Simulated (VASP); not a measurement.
Calculation: PBE GGA, VASP's PBE PAW potentials (set 64) (plane waves; VASP).

A VASP calculation is set up with these files.

**POSCAR**
```
Pb
1
    0.0000000000     2.5422660000     2.4744460000
    2.4550720000     0.0000000000     2.4744460000
    2.4550720000     2.5422660000     0.0000000000
Pb
1
Direct
  0.0000000000   0.0000000000   0.0000000000
```

KPOINTS:
```
Regular mesh
0
gamma
11 11 11
```

INCAR:
```
AMIX=1.0
BMIX=0.0001
PREC=Accurate
ISIF=2   # forces and stress, cell fixed
LASPH=.TRUE.   # aspherical one-centre terms
LCHARG=.FALSE.
LWAVE=.FALSE.
NELM=100
IMIX=4
SYSTEM=Pb
EDIFF=1E-6   # SCF stop (eV)
LMAXMIX=4   # l cut-off of mixed one-centre charges
SIGMA=0.1   # width (eV)
LREAL=.FALSE.   # projection in real space or not
ALGO=Normal
GGA=PE   # PBE
ISMEAR=1   # Methfessel-Paxton
ENCUT=400
```

POTCAR, in this order: Pb_d (PBE.64 set). Program: vasp_std.

Output of the run:

**OSZICAR**
```
       N       E                     dE             d eps       ncg     rms          rms(c)
DAV:   1     0.949266901967E+02    0.94927E+02   -0.64355E+03  4821   0.123E+03
DAV:   2     0.735074795067E+00   -0.94192E+02   -0.92437E+02  4905   0.299E+02
DAV:   3    -0.347288959700E+01   -0.42080E+01   -0.41934E+01  5525   0.765E+01
DAV:   4    -0.356725420102E+01   -0.94365E-01   -0.94347E-01  5698   0.126E+01
DAV:   5    -0.357116873475E+01   -0.39145E-02   -0.39145E-02  6070   0.225E+00    0.517E-01
DAV:   6    -0.356774449814E+01    0.34242E-02   -0.13220E-01  5676   0.735E+00    0.409E-01
DAV:   7    -0.356015464397E+01    0.75899E-02   -0.36030E-02  5658   0.411E+00    0.941E-02
DAV:   8    -0.356005955313E+01    0.95091E-04   -0.29819E-04  5861   0.319E-01    0.423E-02
DAV:   9    -0.356005192484E+01    0.76283E-05   -0.98002E-06  5664   0.331E-02    0.737E-03
DAV:  10    -0.356005358287E+01   -0.16580E-05   -0.35692E-07  3027   0.109E-02    0.412E-04
DAV:  11    -0.356005347707E+01    0.10580E-06   -0.67103E-08  2754   0.343E-03
   1 F= -.35600535E+01 E0= -.35601143E+01  d E =0.182323E-03
```

OUTCAR:
```
------------------------ aborting loop because EDIFF is reached ----------------------------------------
  FORCE on cell =-STRESS in cart. coord.  units (eV):
  Direction    XX          YY          ZZ          XY          YZ          ZX
  --------------------------------------------------------------------------------------
  Total        0.3173011      0.1120024      0.2518876      0.0000000      0.0000000     -0.0000000
  in kB       16.4584510      5.8095788     13.0654463      0.0000000      0.0000000     -0.0000000
  external PRESSURE =      11.7778254 kB  Pullay stress =       0.0000000 kB
  volume of cell :       30.89
      direct lattice vectors                 reciprocal lattice vectors
     0.000000000  2.542266000  2.474446000    -0.203660015  0.196674935  0.202065432
     2.455072000  0.000000000  2.474446000     0.203660015 -0.196674935  0.202065432
     2.455072000  2.542266000  0.000000000     0.203660015  0.196674935 -0.202065432
 POSITION                                       TOTAL-FORCE (eV/Angst)
 -----------------------------------------------------------------------------------
      0.00000      0.00000      0.00000         0.000000      0.000000      0.000000
 -----------------------------------------------------------------------------------
    total drift:                               -0.000000      0.000000     -0.000000
  FREE ENERGIE OF THE ION-ELECTRON SYSTEM (eV)
  ---------------------------------------------------
  free  energy   TOTEN  =        -3.5600534771 eV

  energy  without entropy=       -3.5602358000  energy(sigma->0) =       -3.56011425
```
(Selected blocks of OUTCAR.)

The crystal is fcc Pb with its cell strained to face-centred orthorhombic (Fmmm). The cell was not relaxed at this level. The run is one of a series of settings (AMIX = 1.0, BMIX = 0.0001, IMIX = 4 against the base run), some of them coarse on purpose.
